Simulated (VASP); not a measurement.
Consider the following.

```yaml
crystal:
  lattice:
    - [4.19380, 0.00000, 0.00000]
    - [0.00000, 4.19380, 0.00000]
    - [0.00000, 0.00000, 2.68425]
  atoms:
    - { symbol: Si, position: [0.00000, 0.00000, 0.00000] }
    - { symbol: Si, position: [0.50000, 0.50000, 0.50000] }
    - { symbol: O, position: [0.30595, 0.30595, 0.00000] }
    - { symbol: O, position: [0.80595, 0.19405, 0.50000] }
    - { symbol: O, position: [0.19405, 0.80595, 0.50000] }
    - { symbol: O, position: [0.69405, 0.69405, 0.00000] }
```

These are PBEsol GGA, VASP's PBE PAW potentials (set 64) (plane waves; VASP 6.6.1) values and carry that method's errors. Settings: 600 eV cut-off, 8×8×12 Γ-centred mesh, Gaussian smearing of 0.050 eV, potentials Si O.

Each row applies one change to this cell, which was relaxed at other settings and keeps the small stress of the first row; at a fixed cut-off the stress holds a Pulay part, so it need not integrate to ΔE exactly. Stress is in GPa, positive when the cell is compressed; gaps are those on the k-mesh, and 0.00 means metallic.

```json
[
 {"change": "none", "ΔE (meV/atom)": "0.0", "σxx": "-0.32", "σyy": "-0.32", "σzz": "-0.59", "largest shear component, with its sign (GPa)": "0.00", "largest force (eV/Å)": "0.015", "gap (eV)": "5.32"},
 {"change": "biaxial strain of +0.5 % in the xy plane with the ions relaxed", "ΔE (meV/atom)": "0.6", "σxx": "-3.38", "σyy": "-3.38", "σzz": "-2.39", "largest shear component, with its sign (GPa)": "0.00", "largest force (eV/Å)": "0.000", "gap (eV)": "5.18"},
 {"change": "biaxial strain of -0.5 % in the xy plane with the ions relaxed", "ΔE (meV/atom)": "0.9", "σxx": "2.86", "σyy": "2.86", "σzz": "1.28", "largest shear component, with its sign (GPa)": "0.00", "largest force (eV/Å)": "0.000", "gap (eV)": "5.46"},
 {"change": "biaxial strain of +1.0 % in the xy plane with the ions relaxed", "ΔE (meV/atom)": "2.7", "σxx": "-6.16", "σyy": "-6.16", "σzz": "-4.12", "largest shear component, with its sign (GPa)": "0.00", "largest force (eV/Å)": "0.000", "gap (eV)": "5.05"},
 {"change": "biaxial strain of -1.0 % in the xy plane with the ions relaxed", "ΔE (meV/atom)": "3.4", "σxx": "6.33", "σyy": "6.33", "σzz": "3.24", "largest shear component, with its sign (GPa)": "0.00", "largest force (eV/Å)": "0.001", "gap (eV)": "5.60"},
 {"change": "biaxial strain of +1.5 % in the xy plane with the ions relaxed", "ΔE (meV/atom)": "6.1", "σxx": "-8.71", "σyy": "-8.71", "σzz": "-5.77", "largest shear component, with its sign (GPa)": "0.00", "largest force (eV/Å)": "0.000", "gap (eV)": "4.92"},
 {"change": "biaxial strain of -1.5 % in the xy plane with the ions relaxed", "ΔE (meV/atom)": "7.7", "σxx": "10.04", "σyy": "10.04", "σzz": "5.30", "largest shear component, with its sign (GPa)": "0.00", "largest force (eV/Å)": "0.001", "gap (eV)": "5.75"},
 {"change": "biaxial strain of +2.0 % in the xy plane with the ions relaxed", "ΔE (meV/atom)": "10.8", "σxx": "-11.05", "σyy": "-11.05", "σzz": "-7.35", "largest shear component, with its sign (GPa)": "0.00", "largest force (eV/Å)": "0.000", "gap (eV)": "4.80"},
 {"change": "biaxial strain of -2.0 % in the xy plane with the ions relaxed", "ΔE (meV/atom)": "13.8", "σxx": "14.01", "σyy": "14.01", "σzz": "7.45", "largest shear component, with its sign (GPa)": "0.00", "largest force (eV/Å)": "0.001", "gap (eV)": "5.91"},
 {"change": "biaxial strain of +2.5 % in the xy plane with the ions relaxed", "ΔE (meV/atom)": "16.6", "σxx": "-13.18", "σyy": "-13.18", "σzz": "-8.87", "largest shear component, with its sign (GPa)": "0.00", "largest force (eV/Å)": "0.001", "gap (eV)": "4.68"},
 {"change": "biaxial strain of -2.5 % in the xy plane with the ions relaxed", "ΔE (meV/atom)": "21.9", "σxx": "18.23", "σyy": "18.23", "σzz": "9.71", "largest shear component, with its sign (GPa)": "0.00", "largest force (eV/Å)": "0.001", "gap (eV)": "6.07"},
 {"change": "biaxial strain of +3.0 % in the xy plane with the ions relaxed", "ΔE (meV/atom)": "23.4", "σxx": "-15.11", "σyy": "-15.11", "σzz": "-10.33", "largest shear component, with its sign (GPa)": "0.00", "largest force (eV/Å)": "0.000", "gap (eV)": "4.57"},
 {"change": "biaxial strain of -3.0 % in the xy plane with the ions relaxed", "ΔE (meV/atom)": "32.0", "σxx": "22.71", "σyy": "22.71", "σzz": "12.07", "largest shear component, with its sign (GPa)": "0.00", "largest force (eV/Å)": "0.000", "gap (eV)": "6.23"}
]
```

Failed runs are left out, and for metals the shear rows, which the mesh's noise covers.

The compound is SiO2 in the rutile structure, stishovite, a high-pressure form.
